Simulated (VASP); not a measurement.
A convergence study with VASP on Ho (hcp): one setting is varied, all else stays as given below, so the limit is that of these other settings. The cell's lengths are 1 % over those of the tabulated start and one atom is moved, so it is off equilibrium.

```
Ho
1.0
    1.80790    -3.13137     0.00000
    1.80790     3.13137     0.00000
    0.00000     0.00000     5.67620
Ho
2
Direct
  0.33333   0.66667   0.25000
  0.68343   0.35009   0.75000
```

Method: PBE GGA, VASP's PBE PAW potentials (set 64) (plane waves; VASP). The tightest run used: 1000 eV cut-off, 13×13×7 Γ-centred mesh, first-order Methfessel-Paxton smearing of 0.10 eV, potentials Ho_3.

The 4f electrons are frozen in the core of the lanthanide potential, so 4f levels, which can set the real gap, and their magnetism are missing.

The reference is ENCUT = 1000, which took about 7 core-minutes. Times come from single runs on busy shared machines, so they are rough: good to a factor of about 2.

### Question
Of the settings ENCUT = 150; ENCUT = 200; ENCUT = 250; ENCUT = 300; ENCUT = 350; ENCUT = 400; ENCUT = 450; ENCUT = 500; ENCUT = 550; ENCUT = 600; ENCUT = 650; ENCUT = 700; ENCUT = 750; ENCUT = 800; ENCUT = 850; ENCUT = 1000, which is the lowest that keeps the difference from the reference in the stress, largest component (GPa) within 0.5 from there on, and what does it cost?

### Answer
ENCUT = 200; its cost over the reference is about 1/10.
```csv
setting,"difference in the stress, largest component (GPa)",cost over the reference
ENCUT = 150,0.60,about 1/20
ENCUT = 200,0.28,about 1/10
ENCUT = 250,0.04,about 1/10
ENCUT = 300,0.03,about 1/9
ENCUT = 350,0.02,about 1/7
ENCUT = 400,0.01,about 1/6
ENCUT = 450,0.01,about 1/4
ENCUT = 500,0.00,within a factor of 2
ENCUT = 550,0.00,about 1/2
ENCUT = 600,0.00,about 1/2
ENCUT = 650,0.00,within a factor of 2
ENCUT = 700,0.00,within a factor of 2
ENCUT = 750,0.00,within a factor of 2
ENCUT = 800,0.00,within a factor of 2
ENCUT = 850,0.00,within a factor of 2
ENCUT = 1000,0.00,reference
```

Left out are rungs that failed or repeat a setting and relaxations that didn't move; long series are thinned to 24 rows.

The compound is Ho in the hcp structure. The cell was not relaxed at this level, it is distorted from the ideal structure.
